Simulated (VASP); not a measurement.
These are PBE GGA, VASP's PBE PAW potentials (set 64) (plane waves; VASP) values and carry that method's errors.

VASP ran on this input.

### INCAR
```
ALGO = Normal
EDIFF = 1E-8
EDIFFG = -0.001
ENCUT = 400
GGA = PE
IBRION = 1
ISIF = 2
ISMEAR = 1
LASPH = T
LCHARG = F
LMAXMIX = 6
LREAL = F
LWAVE = F
NELM = 100
NSW = 30
PREC = Accurate
SIGMA = 0.1
SYSTEM = Ta
```

KPOINTS:
```
Automatic mesh
0
G
  14 14 14
```

File POSCAR:
```
Ta
1
   -1.6597305180     1.6597305180     1.6597305180
    1.6597305180    -1.6597305180     1.6597305180
    1.6597305180     1.6597305180    -1.6597305180
Ta
1
Direct
  0.0000000000   0.0000000000   0.0000000000
```

POTCAR, in this order: Ta_pv (PBE.64 set). Program: vasp_std.

The run wrote:

**OSZICAR**
```
       N       E                     dE             d eps       ncg     rms          rms(c)
DAV:   1     0.355591931246E+02    0.35559E+02   -0.57989E+03  1872   0.956E+02
DAV:   2    -0.117178084604E+02   -0.47277E+02   -0.46686E+02  2264   0.215E+02
DAV:   3    -0.122836313457E+02   -0.56582E+00   -0.55832E+00  2178   0.243E+01
DAV:   4    -0.122869126527E+02   -0.32813E-02   -0.32707E-02  2126   0.165E+00
DAV:   5    -0.122869330851E+02   -0.20432E-04   -0.20427E-04  2126   0.109E-01    0.132E+01
DAV:   6    -0.119262505392E+02    0.36068E+00   -0.41375E-01  1943   0.781E+00    0.641E+00
DAV:   7    -0.118204346535E+02    0.10582E+00   -0.31858E-01  1968   0.649E+00    0.410E-01
DAV:   8    -0.118190826411E+02    0.13520E-02   -0.15513E-03  2090   0.457E-01    0.985E-02
DAV:   9    -0.118190881219E+02   -0.54808E-05   -0.16252E-04  2005   0.167E-01    0.345E-02
DAV:  10    -0.118190821836E+02    0.59383E-05   -0.34794E-06  1995   0.294E-02    0.120E-02
DAV:  11    -0.118190834459E+02   -0.12623E-05   -0.11848E-07  2446   0.326E-03    0.248E-04
DAV:  12    -0.118190834041E+02    0.41758E-07   -0.14476E-09  1027   0.399E-04    0.187E-04
DAV:  13    -0.118190834178E+02   -0.13675E-07   -0.14635E-10   979   0.143E-04    0.139E-05
DAV:  14    -0.118190834222E+02   -0.43697E-08   -0.22356E-11   974   0.657E-05
   1 F= -.11819083E+02 E0= -.11819114E+02  d E =-.118191E+02
```

### OUTCAR
```
------------------------ aborting loop because EDIFF is reached ----------------------------------------
  FORCE on cell =-STRESS in cart. coord.  units (eV):
  Direction    XX          YY          ZZ          XY          YZ          ZX
  --------------------------------------------------------------------------------------
  Total       -0.0047588     -0.0047588     -0.0047588      0.0000000      0.0000000      0.0000000
  in kB       -0.4169058     -0.4169058     -0.4169058      0.0000000      0.0000000      0.0000000
  external PRESSURE =      -0.4169058 kB  Pullay stress =       0.0000000 kB
  volume of cell :       18.29
      direct lattice vectors                 reciprocal lattice vectors
    -1.659730518  1.659730518  1.659730518     0.000000000  0.301253724  0.301253724
     1.659730518 -1.659730518  1.659730518     0.301253724  0.000000000  0.301253724
     1.659730518  1.659730518 -1.659730518     0.301253724  0.301253724  0.000000000
 POSITION                                       TOTAL-FORCE (eV/Angst)
 -----------------------------------------------------------------------------------
      0.00000      0.00000      0.00000         0.000000      0.000000      0.000000
 -----------------------------------------------------------------------------------
    total drift:                                0.000000     -0.000000     -0.000000
  FREE ENERGIE OF THE ION-ELECTRON SYSTEM (eV)
  ---------------------------------------------------
  free  energy   TOTEN  =       -11.8190834222 eV

  energy  without entropy=      -11.8191749232  energy(sigma->0) =      -11.81911392

 reached required accuracy - stopping structural energy minimisation
```
(Selected blocks of OUTCAR.)

The compound is Ta in the bcc structure. It was relaxed first. The start is the result of an earlier pass.
